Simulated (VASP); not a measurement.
# LaAs (F-43m) in VASP: further runs

The runs below take LaAs through single point, with PBE, r2SCAN.

Everything below comes from runs of VASP 6.6.1. Logs are shortened: lines on timing, memory, paths and dates and some standing lists are left out, and cuts for length are marked.

## Step 1: The cell of the first run

It takes space group F-43m (No. 216, cubic). The conventional cell has a = 6.800 Å, b = 6.800 Å, c = 6.800 Å, α = 90.00°, β = 90.00°, γ = 90.00°. Within 3.9 Å of La (site symmetry -43m) lie 4 As at 2.94 Å. As (site symmetry -43m) has 4 La at 2.94 Å within 3.9 Å.

## Step 2: Single point, PBE

INCAR reads:

```
  PREC = Accurate
  ENCUT = 500
  EDIFF = 1E-6
  ISMEAR = 0
  SIGMA = 0.01
  LREAL = False
  LASPH = True
  NELM = 200
  ALGO = Normal
  ISIF = 2
  LWAVE = False
  LCHARG = True
  GGA = PE
  LELF = True
  LVHAR = True
  NBANDS = 15
  GGA_COMPAT = False
  LMAXMIX = 6
```

KPOINTS reads:

```
Automatic mesh
0
Gamma
  6 6 6
```

POSCAR reads:

```
LaAs
1.0
    0.0000000000      3.4001315615      3.4001315615
    3.4001315615      0.0000000000      3.4001315615
    3.4001315615      3.4001315615      0.0000000000
La As
1 1
Direct
    0.0000000000      0.0000000000      0.0000000000
    0.2500000000      0.2500000000      0.2500000000
```

Potentials or basis: VASP PAW PBE potentials, release 64 (La, As).

On the command line:

```console
$ cat potpaw_PBE.64/La/POTCAR potpaw_PBE.64/As/POTCAR > POTCAR
$ mpirun -np 1 vasp_std > vasp.out
```

OUTCAR:

```text
PREC = Accurate
   ENCUT = 500
   EDIFF = 1E-6
   ISMEAR = 0
   LREAL = False
   LASPH = True
   NELM = 200
   ISIF = 2
   GGA = PE

 ion  position               nearest neighbor table
   1  0.000  0.000  0.000-   2 2.94   2 2.94   2 2.94   2 2.94
   2  0.250  0.250  0.250-   1 2.94   1 2.94   1 2.94   1 2.94

  LATTYP: Found a face centered cubic cell.
 ALAT       =     6.8002631230

  Lattice vectors:

 A1 = (   0.0000000000,   3.4001315615,   3.4001315615)
 A2 = (   3.4001315615,   0.0000000000,   3.4001315615)
 A3 = (   3.4001315615,   3.4001315615,   0.0000000000)

Analysis of symmetry for initial positions (statically):
=====================================================================
 Subroutine PRICEL returns:
 Original cell was already a primitive cell.

 Routine SETGRP: Setting up the symmetry group for a
 face centered cubic supercell.

 Subroutine GETGRP returns: Found 24 space group operations
 (whereof 24 operations were pure point group operations)
 out of a pool of 48 trial point group operations.

The static configuration has the point symmetry T_d .

Analysis of symmetry for dynamics (positions and initial velocities):
=====================================================================
 Subroutine PRICEL returns:
 Original cell was already a primitive cell.

 Routine SETGRP: Setting up the symmetry group for a
 face centered cubic supercell.

 Subroutine GETGRP returns: Found 24 space group operations
 (whereof 24 operations were pure point group operations)
 out of a pool of 48 trial point group operations.

The dynamic configuration has the point symmetry T_d .

 Subroutine INISYM returns: Found 24 space group operations
 (whereof 24 operations are pure point group operations),
 and found     1 'primitive' translations

----------------------------------------------------------------------------------------

                                     Primitive cell

  volume of cell :      78.6171

  direct lattice vectors                    reciprocal lattice vectors
     0.000000000  3.400131561  3.400131561    -0.147053133  0.147053133  0.147053133
     3.400131561  0.000000000  3.400131561     0.147053133 -0.147053133  0.147053133
     3.400131561  3.400131561  0.000000000     0.147053133  0.147053133 -0.147053133

  length of vectors
     4.808512168  4.808512168  4.808512168     0.254703498  0.254703498  0.254703498

  position of ions in fractional coordinates (direct lattice)
     0.000000000  0.000000000  0.000000000
     0.250000000  0.250000000  0.250000000

  ion indices of the primitive-cell ions
   primitive index   ion index
                 1           1
[... 77 lines left out ...]
   EMIN   =  10.00;   EMAX   =-10.00  energy-range for DOS
   EFERMI =   0.00;   METHOD = LEGACY
   ISMEAR =     0;   SIGMA  =   0.01  broadening in eV -4-tet -1-fermi 0-gaus
   EFERMI_NEDOS =   21; number of points for ismear=-14 and -15
   IALGO  =     38    algorithm
   IMIX   =      4    mixing-type and parameters
     AMIX     =   0.40;   BMIX     =  1.00
     AMIX_MAG =   1.60;   BMIX_MAG =  1.00
  volume/ion in A,a.u.               =      39.31       265.27
  Fermi-wavevector in a.u.,A,eV,Ry     =   0.962962  1.819734 12.616623  0.927296
  Thomas-Fermi vector in A             =   2.092466
   LORBIT       =      0    0 simple, 1 ext, 2 COOP (PROOUT), +10 PAW based schemes
   GGA     = PE    functional components
   LHFCALC =     F    Hartree Fock is set to
   AEXX    =    0.0000 exact exchange contribution
   IVDW    =     0    specifies the selected vdW correction
   LEPSILON=     F    determine dielectric tensor
   LRPA    =     F    only Hartree local field effects (RPA)
 non-spin polarized calculation
 Gauss-broadening in eV      SIGMA  =   0.01
  energy-cutoff  :      500.00
  volume of cell :       78.62
 maximum number of plane-waves:      2012
   NGX = 17   NGY = 17   NGZ = 17

 number of electron      15.9999998 magnetization

 Free energy of the ion-electron system (eV)
  ---------------------------------------------------
  ext. energy  EPLUGINS =         0.00000000
  ---------------------------------------------------
  free energy    TOTEN  =       -11.72839037 eV

  energy without entropy =      -11.72839037  energy(sigma->0) =      -11.72839037

 E-fermi :   3.2741     XC(G=0):  -8.1014

 val. band max:        3.2261893412   @ k =  -0.3333   0.5000   0.1667
 cond. band min:       4.6868817009   @ k =  -0.3333   0.5000   0.1667
 fundamental gap:      1.4606923596
 Fermi energy:         3.2741290804

 k-point     1 :       0.0000    0.0000    0.0000
  band No.  band energies     occupation
      1     -28.8812      2.00000
      2     -12.5486      2.00000
      3     -12.5486      2.00000
      4     -12.5486      2.00000
      5      -5.7676      2.00000
      6       2.0764      2.00000
      7       2.0764      2.00000
      8       2.0764      2.00000
      9       4.7955      0.00000
     10       5.8479      0.00000
     11       5.8479      0.00000
     12       5.8479      0.00000
     13       5.9938      0.00000
     14       5.9938      0.00000
[... 257 lines left out ...]
      2     -12.7961      2.00000
      3     -12.6467      2.00000
      4     -12.6228      2.00000
      5      -5.1168      2.00000
      6       1.7513      2.00000
      7       2.6666      2.00000
      8       3.2262      2.00000
      9       4.6869      0.00000
     10       5.6711      0.00000
     11       5.7749      0.00000
     12       5.8549      0.00000
     13       5.9031      0.00000
     14       5.9853      0.00000
     15       6.0766      0.00000

------------------------ aborting loop because EDIFF is reached ----------------------------------------

  FORCE on cell =-STRESS in cart. coord.  units (eV):
  Direction    XX          YY          ZZ          XY          YZ          ZX
  --------------------------------------------------------------------------------------
  -------------------------------------------------------------------------------------
  Total        0.0713502      0.0713502      0.0713502      0.0000000      0.0000000      0.0000000
  in kB        1.4540811      1.4540811      1.4540811      0.0000000      0.0000000      0.0000000
  external PRESSURE =       1.4540811 kB  Pullay stress =       0.0000000 kB

 VOLUME and BASIS-vectors are now :
 -----------------------------------------------------------------------------
  energy-cutoff  :      500.00
  volume of cell :       78.62
      direct lattice vectors                 reciprocal lattice vectors
     0.000000000  3.400131561  3.400131561    -0.147053133  0.147053133  0.147053133
     3.400131561  0.000000000  3.400131561     0.147053133 -0.147053133  0.147053133
     3.400131561  3.400131561  0.000000000     0.147053133  0.147053133 -0.147053133

 POSITION                                       TOTAL-FORCE (eV/Angst)
 -----------------------------------------------------------------------------------
      0.00000      0.00000      0.00000        -0.000000     -0.000000     -0.000000
      1.70007      1.70007      1.70007         0.000000      0.000000      0.000000
 -----------------------------------------------------------------------------------
    total drift:                                0.000000      0.000000      0.000000

  FREE ENERGIE OF THE ION-ELECTRON SYSTEM (eV)
  ---------------------------------------------------
  free  energy   TOTEN  =       -11.7283903655 eV

  energy  without entropy=      -11.7283903655  energy(sigma->0) =      -11.72839037
```

OSZICAR:

```text
N       E                     dE             d eps       ncg     rms          rms(c)
DAV:   1     0.139429788458E+03    0.13943E+03   -0.54102E+03   480   0.116E+03
DAV:   2     0.460929912286E+01   -0.13482E+03   -0.12431E+03   608   0.187E+02
DAV:   3    -0.116507345404E+02   -0.16260E+02   -0.15928E+02   676   0.105E+02
DAV:   4    -0.123864036806E+02   -0.73567E+00   -0.73354E+00   887   0.176E+01
DAV:   5    -0.124083470539E+02   -0.21943E-01   -0.21936E-01   675   0.285E+00    0.397E+00
DAV:   6    -0.117728060461E+02    0.63554E+00   -0.18770E+00   706   0.545E+00    0.224E+00
DAV:   7    -0.117137904171E+02    0.59016E-01   -0.30595E-01   848   0.285E+00    0.107E+00
DAV:   8    -0.117261127667E+02   -0.12322E-01   -0.56812E-02   848   0.209E+00    0.324E-01
DAV:   9    -0.117284727608E+02   -0.23600E-02   -0.14187E-02   944   0.123E+00    0.143E-01
DAV:  10    -0.117281645337E+02    0.30823E-03   -0.26411E-03   793   0.350E-01    0.708E-02
DAV:  11    -0.117283759751E+02   -0.21144E-03   -0.31511E-04   606   0.976E-02    0.975E-03
DAV:  12    -0.117283876103E+02   -0.11635E-04   -0.27835E-05   698   0.327E-02    0.456E-03
DAV:  13    -0.117283903572E+02   -0.27469E-05   -0.92254E-06   756   0.208E-02    0.168E-03
DAV:  14    -0.117283903655E+02   -0.82475E-08   -0.55764E-07   541   0.864E-03
   1 F= -.11728390E+02 E0= -.11728390E+02  d E =-.327428E-13
```

stdout:

```text
POSCAR found type information on POSCAR LaAs
 POSCAR found :  2 types and       2 ions
 scaLAPACK will be used
 LDA part: xc-table for (Slater+PW92), standard interpolation
 POSCAR, INCAR and KPOINTS ok, starting setup
 FFT: planning ... GRIDC
 FFT: planning ... GRID_SOFT
 FFT: planning ... GRID
 WAVECAR not read
 entering main loop
```

It took 25 s on 1 thread of Intel Xeon (Emerald Rapids), shared host; peak memory 0.22 GiB.

What came out:

| Quantity | Value |
| --- | --- |
| Free energy | -11.7284 eV |
| Pressure | 0.1 GPa |
| Band gap on the k mesh | 1.46 eV |

Caveat: the structure was generated, so it needn't be the stable form of LaAs; spin-orbit coupling is left out, which moves the levels of the heavy elements. A k mesh can miss the band edges.

## Step 3: Single point, PBE (40.63 Å³/atom)

This run uses another cell than the first one, of 40.63 Å³/atom.

INCAR reads:

```
SYSTEM = LaAs
  ALGO = Normal
  EDIFF = 1E-6
  ENCUT = 500
  GGA = PE
  GGA_COMPAT = .FALSE.
  ISIF = 2
  ISMEAR = 0
  LASPH = .TRUE.
  LCHARG = .FALSE.
  LMAXMIX = 6
  LREAL = .FALSE.
  LWAVE = .FALSE.
  NBANDS = 15
  NELM = 200
  PREC = Accurate
  SIGMA = 0.01
```

KPOINTS reads:

```
k-points
0
G
  6 6 6
  0 0 0
```

POSCAR reads:

```
LaAs
1.0
    0.0000000000      3.4378858319      3.4378858319
    3.4378858319      0.0000000000      3.4378858319
    3.4378858319      3.4378858319      0.0000000000
La As
1 1
Direct
    0.0000000000      0.0000000000      0.0000000000
    0.2500000000      0.2500000000      0.2500000000
```

Potentials or basis: VASP PAW PBE potentials, release 64 (La, As).

On the command line:

```console
$ cat potpaw_PBE.64/La/POTCAR potpaw_PBE.64/As/POTCAR > POTCAR
$ mpirun -np 1 vasp_std > vasp.out
```

Run time: 57 s. Hardware: 1 thread of Intel Xeon 8481C, shared host; peak memory 0.21 GiB.

The run converged. Its results:

```
Free energy            : -11.7198 eV
Pressure               : -1.2 GPa
Band gap on the k mesh : 1.48 eV
```

Levels at points of the mesh, in eV from the valence-band top:
| k point | band 6 | band 7 | band 8 | band 9 | band 10 | band 11 |
| --- | --- | --- | --- | --- | --- | --- |
| (0.00, 0.00, 0.00) | -1.08 | -1.08 | -1.08 | 1.55 | 2.53 | 2.53 |
| (0.50, 0.00, 0.00) | -1.14 | -0.72 | -0.72 | 2.26 | 2.42 | 2.43 |
| (0.50, 0.50, 0.00) | -1.77 | -0.02 | -0.02 | 1.54 | 2.38 | 2.48 |

Caveat: the structure was generated, so it needn't be the stable form of LaAs; spin-orbit coupling is left out, which moves the levels of the heavy elements. A k mesh can miss the band edges.

## Step 4: Single point, r2SCAN (40.49 Å³/atom)

This run uses another cell than the first one, of 40.49 Å³/atom.

POSCAR reads:

```
LaAs
1.0
    0.0000000000      3.4337984199      3.4337984199
    3.4337984199      0.0000000000      3.4337984199
    3.4337984199      3.4337984199      0.0000000000
La As
1 1
Direct
    0.0000000000      0.0000000000      0.0000000000
    0.2500000000      0.2500000000      0.2500000000
```

INCAR.step1 reads:

```
SYSTEM = LaAs
PREC = Accurate
ENCUT = 550
ISMEAR = 0
SIGMA = 0.01
LREAL = .FALSE.
LASPH = .TRUE.
NELM = 200
NBANDS = 15
GGA = PE
ALGO = Normal
EDIFF = 1E-5
LWAVE = .TRUE.
LCHARG = .FALSE.
GGA_COMPAT = .FALSE.
LMAXMIX = 6
```

INCAR.step2 reads:

```
SYSTEM = LaAs
PREC = Accurate
ENCUT = 550
EDIFF = 1E-6
ISMEAR = 0
SIGMA = 0.01
LREAL = .FALSE.
LASPH = .TRUE.
NELM = 200
ALGO = Normal
ISIF = 2
LWAVE = .FALSE.
LCHARG = .TRUE.
METAGGA = R2SCAN
LMIXTAU = .TRUE.
LELF = .TRUE.
LVHAR = .TRUE.
NBANDS = 15
ISTART = 1
GGA_COMPAT = .FALSE.
LMAXMIX = 6
```

KPOINTS reads:

```
Automatic mesh
0
G
  6 6 6
  0 0 0
```

On the command line:

```console
$ cat potpaw_PBE.64/La/POTCAR potpaw_PBE.64/As/POTCAR > POTCAR
$ cp INCAR.step1 INCAR
$ mpirun -np 1 vasp_std > vasp.out
$ cp INCAR.step2 INCAR
$ mpirun -np 1 vasp_std > vasp.out
```

It took 2.2 min on 1 thread of Intel Xeon (Emerald Rapids), shared host; peak memory 0.28 GiB.

It converged, with:

```
Free energy            : -47.1092 eV
Pressure               : -1.3 GPa
Band gap on the k mesh : 1.73 eV
```

Levels at points of the mesh, in eV from the valence-band top:
```
           k point  band 4  band 5  band 6  band 7  band 8  band 9  band 10  band 11  band 12  band 13
(0.00, 0.00, 0.00)  -16.43   -9.26   -1.11   -1.11   -1.11    1.96     3.04     3.04     3.04     3.20
(0.50, 0.00, 0.00)  -16.45   -8.80   -1.13   -0.74   -0.74    2.69     2.92     2.92     2.92     3.16
(0.50, 0.50, 0.00)  -16.49   -8.64   -1.77   -0.02   -0.02    1.79     2.85     3.00     3.07     3.07
```

Caveat: the structure was generated, so it needn't be the stable form of LaAs; the PAW data sets were made with another functional, which shifts forces and pressure a little; spin-orbit coupling is left out, which moves the levels of the heavy elements. A k mesh can miss the band edges.

## Step 5: Single point, PBE (41.82 Å³/atom)

This run uses another cell than the first one, of 41.82 Å³/atom.

INCAR reads:

```
PREC     = Accurate       # precision mode
ENCUT    = 500            # plane-wave cutoff, eV
EDIFF    = 1E-6           # SCF threshold, eV
ISMEAR   = 0              # smearing method
SIGMA    = 0.01           # smearing width, eV
LREAL    = F              # projectors in reciprocal space
LASPH    = T              # aspherical terms in the spheres
NELM     = 200            # most SCF steps
ALGO     = Normal         # electronic algorithm
ISIF     = 2              # what is computed and relaxed
LWAVE    = F              # write WAVECAR
LCHARG   = F              # write CHGCAR
GGA      = PE             # functional
NBANDS   = 15             # bands
GGA_COMPAT= F            
LMAXMIX  = 6              # l up to which the mixer works
```

KPOINTS reads:

```
Automatic mesh
0
Gamma
  6 6 6
```

POSCAR reads:

```
LaAs
1.0
    0.0000000000      3.4709444544      3.4709444544
    3.4709444544      0.0000000000      3.4709444544
    3.4709444544      3.4709444544      0.0000000000
La As
1 1
Direct
    0.0000000000      0.0000000000      0.0000000000
    0.2500000000      0.2500000000      0.2500000000
```

On the command line:

```console
$ cat potpaw_PBE.64/La/POTCAR potpaw_PBE.64/As/POTCAR > POTCAR
$ mpirun -np 1 vasp_std > vasp.out
```

It took 37 s on 1 thread of Intel Xeon 8481C, shared host; peak memory 0.22 GiB.

It converged, with:

| Property | Result |
| --- | --- |
| Free energy | -11.6950 eV |
| Pressure | -2.2 GPa |
| Band gap on the k mesh | 1.50 eV |

Levels at points of the mesh, in eV from the valence-band top:
| k point | band 6 | band 7 | band 8 | band 9 | band 10 | band 11 |
| --- | --- | --- | --- | --- | --- | --- |
| (0.00, 0.00, 0.00) | -1.02 | -1.02 | -1.02 | 1.52 | 2.45 | 2.45 |
| (0.50, 0.00, 0.00) | -1.11 | -0.68 | -0.68 | 2.21 | 2.35 | 2.36 |
| (0.50, 0.50, 0.00) | -1.69 | -0.02 | -0.02 | 1.55 | 2.32 | 2.40 |

Caveat: the structure was generated, so it needn't be the stable form of LaAs; spin-orbit coupling is left out, which moves the levels of the heavy elements.

## Step 6: Summary

```csv
level,cell,cutoff (eV),gap on the mesh (eV),pressure (GPa)
PBE,"a = 4.809 Å, angles 60.0°, 2 atoms",500,1.46,0.1
PBE,"a = 4.862 Å, angles 60.0°, 2 atoms",500,1.48,-1.2
r2SCAN,"a = 4.856 Å, angles 60.0°, 2 atoms",550,1.73,-1.3
PBE,"a = 4.909 Å, angles 60.0°, 2 atoms",500,1.50,-2.2
```

Alike in all rows: task single point; potentials or basis VASP PAW PBE potentials, release 64 (La, As); no spin polarisation; k mesh 6 × 6 × 6; smearing gaussian 0.01 eV.

Caveats: the structure was generated, so it needn't be the stable form of LaAs; spin-orbit coupling is left out, which moves the levels of the heavy elements; the PAW data sets were made with another functional, which shifts forces and pressure a little (at least some runs).

Absolute energies hang on the potentials; compare differences alone.
